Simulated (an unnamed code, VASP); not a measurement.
# NbN (NbN strained to the junction's net): VASP beside the unnamed code

One calculation is typed for both programs; each brings its own data sets. How far apart do they land? The cell is generated by rule, not measured, and may not be a known phase. The structure shown is the end of the unnamed-code relaxation below.

Method: plane waves, with VASP 6.6.1 beside it; PBE, in the unnamed code.

**1. The structure**

It takes space group R-3m (No. 166, trigonal). The conventional cell has a = 3.111 Å, b = 3.111 Å, c = 7.699 Å, α = 90.00°, β = 90.00°, γ = 120.00°. Nearest to Nb lie 6 N at 2.21 Å. Nearest to N lie 6 Nb at 2.21 Å. Farther neighbours and most contacts between anions are not listed.

As a file:

```cif
data_structure
_symmetry_space_group_name_H-M 'P 1'
_symmetry_Int_Tables_number 1
_cell_length_a 3.1110
_cell_length_b 3.1110
_cell_length_c 7.6989
_cell_angle_alpha 90.000
_cell_angle_beta 90.000
_cell_angle_gamma 120.000
_cell_volume 64.53
loop_
_atom_site_label
_atom_site_type_symbol
_atom_site_fract_x
_atom_site_fract_y
_atom_site_fract_z
_atom_site_occupancy
Nb1 Nb 0.00000 0.00000 0.00000 1
Nb2 Nb 0.66667 0.33333 0.33333 1
Nb3 Nb 0.33333 0.66667 0.66667 1
N4 N 0.33333 0.66667 0.16667 1
N5 N 0.00000 0.00000 0.50000 1
N6 N 0.66667 0.33333 0.83333 1
```

**2. The unnamed code: relaxation, PBE**

The unnamed code runs on its default PAW (the set named soft_2) files.

This run makes the geometry at which the two programs are then compared.

The input, input.yaml:

```yaml
crystal:
  lattice:
    - [3.111, 0.0, 0.0]
    - [-1.5555, 2.6942050312, 0.0]
    - [0.0, 0.0, 7.6803759552]
  atoms:
    - { symbol: Nb, position: [0.0, 0.0, 0.0] }
    - { symbol: "N", position: [0.3333333333, 0.6666666667, 0.1666666667] }
    - { symbol: Nb, position: [0.6666666667, 0.3333333333, 0.3333333333] }
    - { symbol: "N", position: [0.0, 0.0, 0.5] }
    - { symbol: Nb, position: [0.3333333333, 0.6666666667, 0.6666666667] }
    - { symbol: "N", position: [0.6666666667, 0.3333333333, 0.8333333333] }
kpoints:
  mp_grid: { grid: [12, 12, 4] }
scf:
  occupations: { method: fermi_dirac, width: 0.1 }
  max_iter: 150
hamiltonian:
  xc: pbe
relax:
  f_tol: 0.01
  max_steps: 40
  cell: { fix: [a, b, angles] }
```

Started as:

```sh
$ dft run input.yaml --threads 4 --pin off --max-ram 10240MiB --backend cpu --events-out ev --progress --plain --runs-dir out
```

Numbers of over 12 decimals in the logs are rounded to 6 here.

The program printed:

```text
Engine: dft, aarch64-unknown-linux-gnu
Pseudopotentials: kind: paw
Pseudopotential: Nb, paw, valence charge 13, recommended cutoff 420 eV (normal), Nb.paw
Pseudopotential: N, paw, valence charge 5, recommended cutoff 420 eV (normal), N.paw
Functional definition: PBE
  parameter kappa = 0.804
  parameter beta = 0.066725
  exchange = pbe_x(kappa = kappa, mu = beta*pi^2/3)
  correlation = pbe_c(beta = beta)
Crystal: 6 atoms, lattice volume = 64.374 Å³
Basis set: ecut = 420 eV, 1249 PW (Γ), exchange–correlation on 48×48×108 points (8 copies of the dense FFT grid, shifted against one another)
Bands: 33, of which v1, the nominal top of the filled ones, is band 27 counted from 1 (26 counted from 0)
Symmetry: 36 space group operations
Space group: R-3m (ITA 166), of the structure as read, at distance tolerance 4.0e-5 Å
k-points: 69 of 576
Non-local potential: Nb, projectors of the file, l = 0: 3, l = 1: 2, l = 2: 2, l = 3: 1
Non-local potential: N, projectors of the file, l = 0: 2, l = 1: 2, l = 2: 1
PAW form: soft (Blöchl's): semilocal exchange-correlation on the pseudo side does not see the compensation charge
PAW one-centre angular grid: Nb, 590 points (default); XC on 64 Gauss nodes
PAW one-centre angular grid: N, 110 points (default); XC on 64 Gauss nodes
Initial density: superposition of atomic densities (neutral atoms: chi_scale 0, normalization atom), corrected by the library's trained network
Initial wavefunctions: pseudopotential atomic-orbital guess
Functional: x = pbe(κ = 0.804, μ = 0.219515), c = pbe(β = 0.066725)
SCF iter   1: F=—  HF=-14814.674359 eV  |F-HF|=—  |Δ(HF+E_count)|=         —  Δρ=1.95e-3  dr2=9.24e-4  ethr=1.77e-3  ⟨swp⟩=5.3  Hψ=20040  notcnv=0  defer=14
automatic band count: the SCF goes on with 39 bands, as 33 were too few: the levels above may hold too much charge
preconditioner: auto → Kerker (q_TF=auto, 2.650 Å⁻¹)  [metal: Δε(μ)=0.035 eV  Ē_g=10.048 eV  σ=0.100 eV  W_gap=0.09  n_scr=24 (ndim 8)  ℏωp=25.3 eV  f_vac=0.000  D(μ)=2.93/eV (n_scr^D=36)]
SCF iter   2: F=—  HF=-14814.673976 eV  |F-HF|=—  |Δ(HF+E_count)|=   3.82e-4  Δρ=1.23e-3  dr2=4.94e-4  ethr=1.71e-6  ⟨swp⟩=2.0  Hψ=4658  notcnv=0  defer=13
SCF iter   3: F=—  HF=-14814.674234 eV  |F-HF|=—  |Δ(HF+E_count)|=   2.57e-4  Δρ=2.66e-4  dr2=4.04e-5  ethr=9.14e-7  ⟨swp⟩=2.0  Hψ=3489  notcnv=0  defer=13
SCF iter   4: F=—  HF=-14814.674264 eV  |F-HF|=—  |Δ(HF+E_count)|=   3.03e-5  Δρ=1.12e-4  dr2=7.65e-6  ethr=7.48e-8  ⟨swp⟩=2.0  Hψ=2910  notcnv=0  defer=13
SCF iter   5: F=—  HF=-14814.674264 eV  |F-HF|=—  |Δ(HF+E_count)|=   3.39e-7  Δρ=1.48e-5  dr2=1.04e-7  ethr=1.42e-8  ⟨swp⟩=2.1  Hψ=3401  notcnv=0  defer=13
SCF iter   6: F=-14814.674264 eV  HF=-14814.674264 eV  |F-HF|=6.22e-10  |Δ(HF+E_count)|=   2.73e-8  Δρ=2.27e-6  dr2=1.70e-9  ethr=1.85e-10  ⟨swp⟩=4.0  Hψ=7249  notcnv=0
SCF 1 converged in 6 iterations: F = -14814.674264 eV  dr2 = 1.70e-9
  greatest PAW one-centre occupation: 0.998 electrons in one spin orbital (limit 2), on the Nb atom at site 4 (counted from 0), in its partial waves of l = 0
relax step   1: F+E_penalty+E_count = -14814.67426373 eV  Δ(F+E_penalty+E_count) = +0.000e0 eV  max|allowed force component| = 1.335e-26 eV/Å  Δτ_max = 0.0000 Å  P = +2.313 GPa  Ω = 64.374 Å³  fix = [a, b, alpha, beta, gamma]  reactions: a +2.951, b +2.951 GPa  (6 SCF iters, dr2 threshold 1.00e-7 eV, accepted)
[...]
relax step   2: F+E_penalty+E_count = -14814.67414420 eV  Δ(F+E_penalty+E_count) = +1.195e-4 eV  max|allowed force component| = 2.646e-27 eV/Å  Δτ_max = 0.0000 Å  P = +1.277 GPa  Ω = 64.585 Å³  energy of the carried Pulay correction = -5.554e-4 eV  fix = [a, b, alpha, beta, gamma]  reactions: a +2.102, b +2.102 GPa  (6 SCF iters, dr2 threshold 6.00e-7 eV, accepted)
[...]
relax step   3: F+E_penalty+E_count = -14814.67435546 eV  Δ(F+E_penalty+E_count) = -2.113e-4 eV  max|allowed force component| = 7.251e-27 eV/Å  Δτ_max = 0.0000 Å  P = +1.548 GPa  Ω = 64.530 Å³  energy of the carried Pulay correction = -4.093e-4 eV  fix = [a, b, alpha, beta, gamma]  reactions: a +2.324, b +2.324 GPa  (6 SCF iters, dr2 threshold 3.45e-7 eV, accepted)
[...]
relax step   4: F+E_penalty+E_count = -14814.67473476 eV  Δ(F+E_penalty+E_count) = -3.793e-4 eV  max|allowed force component| = 7.783e-28 eV/Å  Δτ_max = 0.0000 Å  P = +1.558 GPa  Ω = 64.530 Å³  fix = [a, b, alpha, beta, gamma]  reactions: a +2.330, b +2.330 GPa  stress off target by 1.50e-2 GPa on what of the cell is left free  SCF on the basis re-selected at this cell (its energy is not comparable with the rows above)  (8 SCF iters)
basis re-selected at this cell: Δ(F+E_penalty+E_count) = -3.793e-4 eV, ΔP = +0.010 GPa vs the last step (what re-selecting the basis moved, of the pressure what is left beyond the Pulay correction that the steps carried, after the strain that the cell walked since its last selection, with what the two solves' SCF thresholds leave and, on support functions, any second-order correction that the steps lacked; it is no m [...]
SCF converged after 8 iterations
Free energy (F): -14814.674735 eV
Harris-Foulkes:  -14814.674735 eV  (|F-HF|=7.28e-12)
Internal energy: -14814.577117 eV  (E = F + TS)
E sigma→0 (E₀):  -14814.625926 eV
Entropy (-TS):   -0.097618 eV (-16.270 meV/atom)
Fermi energy:    20.254493 eV
--- Per-component energies (eV) ---
  E_band       = -45.599397
  E_kinetic    = 1583.636297
  E_local      = -2197.186744  (includes V_loc(G=0)·N_el)
  E_nonlocal   = 491.253347
  E_hartree    = 663.872669
  E_xc         = -711.141657
  E_vxc        = -874.099831  (∫ρ·V_xc dr)
  E_paw        = -9600.062048  (= ΣΔE_a)
  E_vpaw       = -376.948071  (= ΣTr[D̂ρ^β])
  E_aug_tail   = 0.000267  (compensation charges beyond the density's cutoff)
  E_ewald      = -5044.949248
  E_smearing   = -0.097618  (= −TS)
  E_closure    = 0.000000  (closes the sum)
  Σ components = -14814.674735   (vs F -14814.674735, Δ=0.00e0)
--- Forces (eV/Å), atoms counted from 1 ---
  atom   1  Nb    -0.00000000     0.00000000     0.00000000
  atom   2  N      0.00000000     0.00000000     0.00000000
  atom   3  Nb    -0.00000000     0.00000000     0.00000000
  atom   4  N      0.00000000    -0.00000000     0.00000000
  atom   5  Nb     0.00000000     0.00000000     0.00000000
  atom   6  N      0.00000000     0.00000000     0.00000000
  max |Σ_I F_I| component: 1.63e-27 eV/Å
--- Stress (GPa, compression-positive) ---
        2.329578       0.000000      -0.000000
       -0.000000       2.329578      -0.000000
       -0.000000      -0.000000       0.015034
  P = ⅓ Tr σ = 1.5581 GPa (15.581 kbar)
--- Relaxed structure (3 steps of the walk, 3 accepted, 1 SCFs on fresh bases) ---
  F+E_penalty+E_count = -14814.67473476 eV   max|allowed force component| = 7.783e-28 eV/Å   (the final SCF, on the basis selected at the relaxed cell)
  cell:  # Å, volume = 64.5298 Å³
    - [3.111000, 0, 0]
    - [-1.555500, 2.694205, 0]
    - [0, 0, 7.698922]
  atoms:
    - { symbol: Nb, position: [0, 0, 0] }
    - { symbol: N, position: [0.333333, 0.666667, 0.166667] }
    - { symbol: Nb, position: [0.666667, 0.333333, 0.333333] }
    - { symbol: N, position: [0, 0, 0.500000] }
    - { symbol: Nb, position: [0.333333, 0.666667, 0.666667] }
    - { symbol: N, position: [0.666667, 0.333333, 0.833333] }
```

Run time: 7.3 s. Hardware: 4 threads of Arm Neoverse V2, shared host; peak memory 0.47 GiB.

**3. VASP: single point, PBE**

The same cell, functional, mesh and smearing now go to VASP, with its own data sets.

Lines of VASP's logs that name or quote its potential files are left out.

The input, INCAR:

```
ALGO     = Normal         # electronic algorithm
EDIFF    = 1E-6           # SCF threshold, eV
ENCUT    = 520            # plane-wave cutoff, eV
GGA      = PE             # functional
ISIF     = 2              # what is computed and relaxed
ISMEAR   = -1             # smearing method
LASPH    = T              # aspherical terms in the spheres
LCHARG   = F              # write CHGCAR
LREAL    = F              # projectors in reciprocal space
LWAVE    = F              # write WAVECAR
NBANDS   = 36             # bands
NELM     = 100            # most SCF steps
PREC     = Accurate       # precision mode
SIGMA    = 0.1            # smearing width, eV
```

The input, POSCAR:

```
NbN
1.0
    3.1110000000      0.0000000000      0.0000000000
   -1.5555000000      2.6942050312      0.0000000000
    0.0000000000      0.0000000000      7.6989220301
Nb N
3 3
Direct
    0.0000000000      0.0000000000      0.0000000000
    0.6666666667      0.3333333333      0.3333333333
    0.3333333333      0.6666666667      0.6666666667
    0.3333333333      0.6666666667      0.1666666667
    0.0000000000      0.0000000000      0.5000000000
    0.6666666667      0.3333333333      0.8333333333
```

The input, KPOINTS:

```
k-points
0
Gamma
  12 12 4
```

PAW data sets: Nb_sv and N (PBE family, release 64).

Started as:

```sh
$ mpirun -np 1 vasp_std > vasp.out
```

The program printed:

```text
[banner, memory and clock lines left out]
POSCAR found type information on POSCAR NbN
 POSCAR found :  2 types and       6 ions
 LDA part: xc-table for (Slater+PW92), standard interpolation
 POSCAR, INCAR and KPOINTS ok, starting setup
 FFT: planning ... GRIDC
 FFT: planning ... GRID_SOFT
 FFT: planning ... GRID
 WAVECAR not read
 entering main loop
N       E                     dE             d eps       ncg     rms          rms(c)
DAV:   1     0.657329255918E+03    0.65733E+03   -0.29985E+04  4976   0.160E+03
DAV:   2    -0.149115018581E+02   -0.67224E+03   -0.65462E+03  5864   0.630E+02
DAV:   3    -0.689104095197E+02   -0.53999E+02   -0.53029E+02  8656   0.147E+02
DAV:   4    -0.719327004710E+02   -0.30223E+01   -0.29988E+01  8552   0.277E+01
DAV:   5    -0.720289152046E+02   -0.96215E-01   -0.95747E-01  7856   0.526E+00    0.219E+01
DAV:   6    -0.619056224596E+02    0.10123E+02   -0.61023E+01  7556   0.416E+01    0.765E+00
DAV:   7    -0.616824458376E+02    0.22318E+00   -0.47670E+00  8932   0.120E+01    0.464E+00
DAV:   8    -0.616521152799E+02    0.30331E-01   -0.35119E-01  6848   0.342E+00    0.115E+00
DAV:   9    -0.616507550397E+02    0.13602E-02   -0.57374E-02  9560   0.167E+00    0.551E-01
DAV:  10    -0.616514280140E+02   -0.67297E-03   -0.86615E-03  7512   0.729E-01    0.194E-01
DAV:  11    -0.616512836596E+02    0.14435E-03   -0.13975E-03  7520   0.299E-01    0.713E-02
DAV:  12    -0.616512822617E+02    0.13979E-05   -0.48319E-05  8424   0.451E-02    0.316E-02
DAV:  13    -0.616512805490E+02    0.17126E-05   -0.49239E-06  6368   0.159E-02    0.662E-03
DAV:  14    -0.616512807730E+02   -0.22392E-06   -0.79381E-07  4364   0.747E-03
   1 F= -.61651281E+02 E0= -.61602446E+02  d E =-.976690E-01
```

[end of part 1 of 2]

[Lines on the potential files, build, host, timing and source positions are cut from VASP's logs without a mark.]

[Logs are printed without paths, hosts, clocks, repeated set-up lines and the standing remarks that a program may print on its own settings, such as how far it seeks lower states.]

[Hosts, paths, dates, database ids (printed as entryN), source tags and the programs' standing remarks are cut or masked in the printed files.]

[VASP runs that did not converge can be left out without a line of their own.]
